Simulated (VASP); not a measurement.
# ScPbBr5 (P1) in VASP: single point with PBEsol

Aim: the single point of ScPbBr5 with PBEsol.

Program: VASP 6.6.1. These are calculated values, not measurements. Logs are shortened: lines on timing, memory, paths and dates and some standing lists are left out, and cuts for length are marked.

## 1. The cell of the first run

The typed cell holds 7 atoms: a = 7.350 Å, b = 7.093 Å, c = 7.094 Å, α = 137.28°, β = 108.37°, γ = 86.62°.

## 2. Single point, PBEsol

INCAR

```
SYSTEM = ScPbBr5
  PREC = Accurate
  ENCUT = 520
  EDIFF = 1E-7
  ISMEAR = -1
  SIGMA = 0.05
  LREAL = .FALSE.
  LASPH = .TRUE.
  NELM = 100
  ALGO = Normal
  ISIF = 2
  LWAVE = .FALSE.
  LCHARG = .FALSE.
  GGA = PS
  NBANDS = 39
```

KPOINTS

```
regular mesh
0
G
  4 4 4
  0 0 0
```

POSCAR

```
ScPbBr5
1.0
   -2.5832464613      4.3359964992      5.3428735096
    2.5852515275     -4.1159347758      5.1663087156
    2.5825747425      4.1170504610     -5.1676442631
Sc Pb Br
1 1 5
Direct
    0.4975182695      0.4955468145     -0.0045601868
   -0.0042534113     -0.0051219972     -0.0091476813
    0.8679574920      0.5637254486      0.2973859499
    0.1308173085      0.4286768336      0.6954483737
    0.3575989326      0.2590342904      0.0924798656
    0.6384997991      0.7327037827     -0.0997111980
    0.5069019618     -0.0034170678      0.5037231938
```

Potentials or basis: VASP PAW PBE potentials, release 64 (Sc_sv, Pb_d, Br).

Run with:

```sh
$ cat potpaw_PBE.64/Sc_sv/POTCAR potpaw_PBE.64/Pb_d/POTCAR potpaw_PBE.64/Br/POTCAR > POTCAR
$ mpirun -np 1 vasp_std > vasp.out
```

OUTCAR:

```text
SYSTEM = ScPbBr5
   PREC = Accurate
   ENCUT = 520
   EDIFF = 1E-7
   ISMEAR = -1
   LREAL = .FALSE.
   LASPH = .TRUE.
   NELM = 100
   ISIF = 2
   GGA = PS

 ion  position               nearest neighbor table
   1  0.498  0.496  0.995-   6 2.58   7 2.58   7 2.59   5 2.59   4 2.66   3 2.68
   2  0.996  0.995  0.991-   5 2.92   6 2.92   3 3.12   3 3.14   4 3.16   4 3.17
   3  0.868  0.564  0.297-   1 2.68   2 3.12   2 3.14
   4  0.131  0.429  0.695-   1 2.66   2 3.16   2 3.17
   5  0.358  0.259  0.092-   1 2.59   2 2.92
   6  0.638  0.733  0.900-   1 2.58   2 2.92
   7  0.507  0.997  0.504-   1 2.58   1 2.59

  LATTYP: Found a triclinic cell.
 ALAT       =     7.3500083461
 B/A-ratio  =     1.1503201928
 C/A-ratio  =     0.7031048564
 COS(alpha) =     0.0001310405
 COS(beta)  =     0.3515826706
 COS(gamma) =     0.6049897931

  Lattice vectors:

 A1 = (  -2.5845798087,  -4.3371121844,  -5.3415379621)
 A2 = (   0.0006717188,  -8.4530469602,  -0.1752292465)
 A3 = (  -5.1678262700,  -0.0011156852,   0.0013355475)

Analysis of symmetry for initial positions (statically):
=====================================================================
 Subroutine PRICEL returns:
 Original cell was already a primitive cell.

 Routine SETGRP: Setting up the symmetry group for a
 triclinic supercell.

 Subroutine GETGRP returns: Found  1 space group operations
 (whereof  1 operations were pure point group operations)
 out of a pool of  2 trial point group operations.

The static configuration has the point symmetry C_1 .

Analysis of symmetry for dynamics (positions and initial velocities):
=====================================================================
 Subroutine PRICEL returns:
 Original cell was already a primitive cell.

 Routine SETGRP: Setting up the symmetry group for a
 triclinic supercell.

 Subroutine GETGRP returns: Found  1 space group operations
 (whereof  1 operations were pure point group operations)
 out of a pool of  2 trial point group operations.

The dynamic configuration has the point symmetry C_1 .

 Subroutine INISYM returns: Found  1 space group operations
 (whereof  1 operations are pure point group operations),
 and found     1 'primitive' translations

----------------------------------------------------------------------------------------

[... 99 lines left out ...]
   LASPH  =      T    aspherical Exc in radial PAW
   ENCUT  =  520.0 eV  38.22 Ry    6.18 a.u.  13.67 13.19 13.19*2*pi/ulx,y,z
   NELM   =    100;   NELMIN=  2; NELMDL= -5     # of ELM steps
   EDIFF  = 0.1E-06   stopping-criterion for ELM
   LREAL  =      F    real-space projection
   EDIFFG = 0.1E-05   stopping-criterion for IOM
   NSW    =      0    number of steps for IOM
   IBRION =     -1    ionic relax: 0-MD 1-quasi-New 2-CG
   NFREE  =      0    steps in history (QN), initial steepest desc. (CG)
   ISIF   =      2    stress and relaxation
   ISYM   =      2    0-nonsym 1-usesym 2-fastsym
   POTIM  = 0.5000    time-step for ionic-motion
   TEBEG  =    0.0;   TEEND  =   0.0 temperature during run
   PSTRESS=    0.0 pullay stress
   NELECT =      60.0000    total number of electrons
   NUPDOWN=      -1.0000    fix difference up-down
   EMIN   =  10.00;   EMAX   =-10.00  energy-range for DOS
   EFERMI =   0.00;   METHOD = LEGACY
   ISMEAR =    -1;   SIGMA  =   0.05  broadening in eV -4-tet -1-fermi 0-gaus
   EFERMI_NEDOS =   21; number of points for ismear=-14 and -15
   IALGO  =     38    algorithm
   IMIX   =      4    mixing-type and parameters
     AMIX     =   0.40;   BMIX     =  1.00
     AMIX_MAG =   1.60;   BMIX_MAG =  1.00
  volume/ion in A,a.u.               =      32.78       221.19
  Fermi-wavevector in a.u.,A,eV,Ry     =   1.046891  1.978337 14.911718  1.095980
  Thomas-Fermi vector in A             =   2.181748
   LORBIT       =      0    0 simple, 1 ext, 2 COOP (PROOUT), +10 PAW based schemes
   GGA     = PS    functional components
   LHFCALC =     F    Hartree Fock is set to
   AEXX    =    0.0000 exact exchange contribution
   IVDW    =     0    specifies the selected vdW correction
   LEPSILON=     F    determine dielectric tensor
   LRPA    =     F    only Hartree local field effects (RPA)
 non-spin polarized calculation
  energy-cutoff  :      520.00
  volume of cell :      229.44
 maximum number of plane-waves:      6202
 NGX is ok and might be reduce to    56
   NGX = 27   NGY = 27   NGZ = 27

 number of electron      59.9999998 magnetization

 Free energy of the ion-electron system (eV)
  ---------------------------------------------------
  ext. energy  EPLUGINS =         0.00000000
  ---------------------------------------------------
  free energy    TOTEN  =       -28.69792263 eV

  energy without entropy =      -28.69792263  energy(sigma->0) =      -28.69792263

 E-fermi :   1.5142     XC(G=0):  -8.3250

 val. band max:        0.4267910445   @ k =   0.2500   0.2500   0.2500
 cond. band min:       2.5738121804   @ k =   0.5000  -0.0000   0.0000
 fundamental gap:      2.1470211359
 Fermi energy:         1.5142486345

 k-point     1 :       0.0000    0.0000    0.0000
  band No.  band energies     occupation
      1     -48.4816      2.00000
      2     -27.2565      2.00000
      3     -27.1872      2.00000
      4     -27.1462      2.00000
      5     -15.6985      2.00000
      6     -15.6684      2.00000
[... 997 lines left out ...]
     38       5.3746      0.00000
     39       7.4053      0.00000

 [... further k-points ...]
[... 5 lines left out ...]
  --------------------------------------------------------------------------------------
  -------------------------------------------------------------------------------------
  Total        0.0856953      0.0807467      0.1119378     -0.0009226     -0.0005978     -0.0015722
  in kB        0.5984064      0.5638506      0.7816560     -0.0064426     -0.0041745     -0.0109788
  external PRESSURE =       0.6479710 kB  Pullay stress =       0.0000000 kB

 VOLUME and BASIS-vectors are now :
 -----------------------------------------------------------------------------
  energy-cutoff  :      520.00
  volume of cell :      229.44
      direct lattice vectors                 reciprocal lattice vectors
    -2.583246461  4.335996499  5.342873510    -0.000001163  0.116378522  0.092717923
     2.585251528 -4.115934776  5.166308716     0.193529972 -0.001957239  0.095158943
     2.582574742  4.117050461 -5.167644263     0.193478752  0.118368059 -0.002515535

 POSITION                                       TOTAL-FORCE (eV/Angst)
 -----------------------------------------------------------------------------------
      2.56670      4.21588      0.07425        -0.001000      0.001456      0.002196
      2.55870      4.30209      5.33962        -0.001157      0.002775     -0.000625
     -0.01675      2.66756      6.01298        -0.000721      0.014558      0.006750
      2.56635      1.66601     -0.68021        -0.000270     -0.018205     -0.007036
     -0.01526      0.86512      2.77095         0.000154      0.007923     -0.020233
      2.56988      3.45931      2.54443        -0.001693     -0.007349      0.019154
      2.56787      0.16991      5.25391         0.004688     -0.001160     -0.000208
 -----------------------------------------------------------------------------------
    total drift:                               -0.000031      0.000307     -0.000078

  FREE ENERGIE OF THE ION-ELECTRON SYSTEM (eV)
  ---------------------------------------------------
  free  energy   TOTEN  =       -28.6979226280 eV

  energy  without entropy=      -28.6979226278  energy(sigma->0) =      -28.69792263
```

OSZICAR:

```text
N       E                     dE             d eps       ncg     rms          rms(c)
DAV:   1     0.699976352038E+03    0.69998E+03   -0.25395E+04  2808   0.140E+03
DAV:   2     0.764499247561E+02   -0.62353E+03   -0.60767E+03  2944   0.394E+02
DAV:   3    -0.253399627272E+02   -0.10179E+03   -0.97201E+02  4136   0.164E+02
DAV:   4    -0.311987407678E+02   -0.58588E+01   -0.58371E+01  3947   0.451E+01
DAV:   5    -0.313778986985E+02   -0.17916E+00   -0.17908E+00  3911   0.814E+00    0.985E+00
DAV:   6    -0.288621726964E+02    0.25157E+01   -0.42638E+00  4108   0.241E+01    0.430E+00
DAV:   7    -0.287178975520E+02    0.14428E+00   -0.84304E-01  4171   0.542E+00    0.192E+00
DAV:   8    -0.287019811553E+02    0.15916E-01   -0.12494E-01  3887   0.288E+00    0.723E-01
DAV:   9    -0.286993264776E+02    0.26547E-02   -0.39057E-02  4061   0.206E+00    0.356E-01
DAV:  10    -0.286982080865E+02    0.11184E-02   -0.11745E-02  3828   0.127E+00    0.167E-01
DAV:  11    -0.286979313348E+02    0.27675E-03   -0.27180E-03  4006   0.554E-01    0.548E-02
DAV:  12    -0.286978998536E+02    0.31481E-04   -0.25146E-04  4031   0.141E-01    0.220E-02
DAV:  13    -0.286979124907E+02   -0.12637E-04   -0.42201E-05  4342   0.457E-02    0.112E-02
DAV:  14    -0.286979219106E+02   -0.94199E-05   -0.19971E-05  3780   0.330E-02    0.495E-03
DAV:  15    -0.286979226237E+02   -0.71315E-06   -0.45740E-06  3989   0.210E-02    0.255E-03
DAV:  16    -0.286979226280E+02   -0.43165E-08   -0.68244E-07  3732   0.660E-03
   1 F= -.28697923E+02 E0= -.28697923E+02  d E =-.185246E-09
```

Wall time 4.8 min (1 thread of AMD EPYC 9R45 (Zen 5), shared host); peak memory 0.56 GiB.

What came out:

```yaml
Free_energy: -28.6979 eV
Pressure: 0.1 GPa
Largest_force: 0.022 eV/Å
Band_gap_on_the_k_mesh: 2.15 eV (least direct gap 2.41 eV)
```

Forces in eV/Å, atoms in the order of the input:
```
Sc  -0.001  0.001  0.002
Pb  -0.001  0.003 -0.001
Br  -0.001  0.015  0.007
Br   0.000 -0.018 -0.007
Br   0.000  0.008 -0.020
Br  -0.002 -0.007  0.019
Br   0.005 -0.001  0.000
```

Caveat: the PAW data sets were made with another functional, which shifts forces and pressure a little; spin-orbit coupling is left out, which moves the levels of the heavy elements.
